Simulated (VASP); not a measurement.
Level of theory: SCAN meta-GGA, VASP's PBE PAW potentials (set 64) (plane waves; VASP 6.6.1).

Input for VASP

INCAR:
```
SYSTEM  =  Pd
PREC  =  Accurate; ENCUT  =  520; LREAL  =  F
LASPH  =  T
EDIFF  =  1E-6; NELM  =  100; ALGO  =  Normal
LMAXMIX  =  4; LMIXTAU  =  T
ISMEAR  =  1; SIGMA  =  0.1
METAGGA  =  SCAN
IBRION  =  2; NSW  =  60; ISIF  =  3
EDIFFG  =  -0.01
LWAVE  =  F; LCHARG  =  F
```

File KPOINTS:
```
Regular mesh
0
Gamma
 14 14 14
0 0 0
```

### POSCAR
```
Pd
1
    0.0000000000     1.9450000000     1.9450000000
    1.9450000000     0.0000000000     1.9450000000
    1.9450000000     1.9450000000     0.0000000000
Pd
1
Direct
  0.0000000000   0.0000000000   0.0000000000
```

POTCAR, in this order: Pd (PBE.64 set). Program: vasp_std.

The run wrote:

### OSZICAR
```
       N       E                     dE             d eps       ncg     rms          rms(c)
DAV:   1     0.103406024736E+02    0.10341E+02   -0.55253E+03  1896   0.108E+03
DAV:   2    -0.363740772370E+02   -0.46715E+02   -0.45374E+02  2016   0.202E+02
DAV:   3    -0.367880601080E+02   -0.41398E+00   -0.41214E+00  2202   0.227E+01
DAV:   4    -0.367899693248E+02   -0.19092E-02   -0.19090E-02  2161   0.142E+00
DAV:   5    -0.367899934587E+02   -0.24134E-04   -0.24133E-04  2208   0.138E-01    0.102E+01
DAV:   6    -0.321846710608E+02    0.46053E+01   -0.82966E+00  1948   0.270E+01    0.341E+00
DAV:   7    -0.327490445578E+02   -0.56437E+00   -0.51482E-01  1887   0.595E+00    0.264E+00
DAV:   8    -0.326968580266E+02    0.52187E-01   -0.14376E-01  1877   0.405E+00    0.464E-01
DAV:   9    -0.327693803158E+02   -0.72522E-01   -0.74489E-02  1886   0.219E+00    0.311E-01
DAV:  10    -0.327666911232E+02    0.26892E-02   -0.17245E-02  1965   0.139E+00    0.162E-01
DAV:  11    -0.327709599675E+02   -0.42688E-02   -0.24869E-03  2042   0.465E-01    0.132E-01
DAV:  12    -0.327707377040E+02    0.22226E-03   -0.55412E-04  2001   0.287E-01    0.617E-02
DAV:  13    -0.327707742415E+02   -0.36538E-04   -0.31430E-04  2456   0.143E-01    0.110E-02
DAV:  14    -0.327707851337E+02   -0.10892E-04   -0.64059E-06  1984   0.363E-02    0.792E-03
DAV:  15    -0.327707859673E+02   -0.83352E-06   -0.63987E-06  1739   0.225E-02
   1 F= -.32770786E+02 E0= -.32770404E+02  d E =-.327708E+02
       N       E                     dE             d eps       ncg     rms          rms(c)
DAV:   1    -0.327882154428E+02   -0.17430E-01   -0.34234E-01  1905   0.664E+00    0.898E-01
DAV:   2    -0.327692872510E+02    0.18928E-01   -0.10773E-01  1948   0.279E+00    0.222E-01
DAV:   3    -0.327701452142E+02   -0.85796E-03   -0.16830E-03  1902   0.328E-01    0.168E-01
DAV:   4    -0.327702799892E+02   -0.13477E-03   -0.45822E-03  1918   0.432E-01    0.106E-01
DAV:   5    -0.327704336436E+02   -0.15365E-03   -0.13096E-03  1924   0.289E-01    0.196E-02
DAV:   6    -0.327704484857E+02   -0.14842E-04   -0.19451E-05  2092   0.412E-02    0.130E-02
DAV:   7    -0.327704423562E+02    0.61296E-05   -0.18399E-05  1913   0.481E-02    0.481E-03
DAV:   8    -0.327704528858E+02   -0.10530E-04   -0.47296E-06  1913   0.284E-02    0.534E-04
DAV:   9    -0.327704512976E+02    0.15882E-05   -0.13067E-07   974   0.479E-03    0.216E-04
DAV:  10    -0.327704514872E+02   -0.18954E-06   -0.47519E-09   972   0.731E-04
   2 F= -.32770451E+02 E0= -.32770058E+02  d E =0.334480E-03
       N       E                     dE             d eps       ncg     rms          rms(c)
DAV:   1    -0.327785489635E+02   -0.80977E-02   -0.14625E-01  1902   0.433E+00    0.598E-01
DAV:   2    -0.327706507663E+02    0.78982E-02   -0.45824E-02  1943   0.186E+00    0.136E-01
DAV:   3    -0.327709217639E+02   -0.27100E-03   -0.73085E-04  1904   0.217E-01    0.101E-01
DAV:   4    -0.327708762411E+02    0.45523E-04   -0.18476E-03  1897   0.273E-01    0.670E-02
DAV:   5    -0.327709418513E+02   -0.65610E-04   -0.50634E-04  1939   0.180E-01    0.133E-02
DAV:   6    -0.327709313046E+02    0.10547E-04   -0.10103E-05  2068   0.316E-02    0.829E-03
DAV:   7    -0.327709359226E+02   -0.46181E-05   -0.66941E-06  1925   0.310E-02    0.258E-03
DAV:   8    -0.327709330184E+02    0.29042E-05   -0.11699E-06  1911   0.144E-02    0.266E-04
DAV:   9    -0.327709343343E+02   -0.13159E-05   -0.54657E-08   969   0.322E-03    0.158E-04
DAV:  10    -0.327709341642E+02    0.17004E-06   -0.29202E-09   950   0.546E-04
   3 F= -.32770934E+02 E0= -.32770548E+02  d E =-.148197E-03
```

OUTCAR:
```
------------------------ aborting loop because EDIFF is reached ----------------------------------------
  FORCE on cell =-STRESS in cart. coord.  units (eV):
  Direction    XX          YY          ZZ          XY          YZ          ZX
  --------------------------------------------------------------------------------------
  Total        0.0067817      0.0067817      0.0067817     -0.0000000      0.0000000     -0.0000000
  in kB        0.7354052      0.7354052      0.7354052     -0.0000000      0.0000000     -0.0000000
  external PRESSURE =       0.7354052 kB  Pullay stress =       0.0000000 kB
  volume of cell :       14.77
      direct lattice vectors                 reciprocal lattice vectors
     0.000000000  1.947587670  1.947587670    -0.256727852  0.256727852  0.256727852
     1.947587670 -0.000000000  1.947587670     0.256727852 -0.256727852  0.256727852
     1.947587670  1.947587670 -0.000000000     0.256727852  0.256727852 -0.256727852
 POSITION                                       TOTAL-FORCE (eV/Angst)
 -----------------------------------------------------------------------------------
      0.00000      0.00000      0.00000        -0.000000     -0.000000      0.000000
 -----------------------------------------------------------------------------------
    total drift:                               -0.000000     -0.000000     -0.000000
  FREE ENERGIE OF THE ION-ELECTRON SYSTEM (eV)
  ---------------------------------------------------
  free  energy   TOTEN  =       -32.7709341642 eV

  energy  without entropy=      -32.7697750226  energy(sigma->0) =      -32.77054778

 reached required accuracy - stopping structural energy minimisation
```
(Selected blocks of OUTCAR.)

CONTCAR:
```
Pd
   1.00000000000000
     0.0000000000000000    1.9475876702451973    1.9475876702451973
     1.9475876702451973   -0.0000000000000000    1.9475876702451973
     1.9475876702451973    1.9475876702451973   -0.0000000000000000
  Pd
     1
Direct
     0.0000000000000000    0.0000000000000000    0.0000000000000000
```

The compound is Pd in the fcc structure. This run relaxes it. Symmetry was kept, so distortions that lower it aren't found.
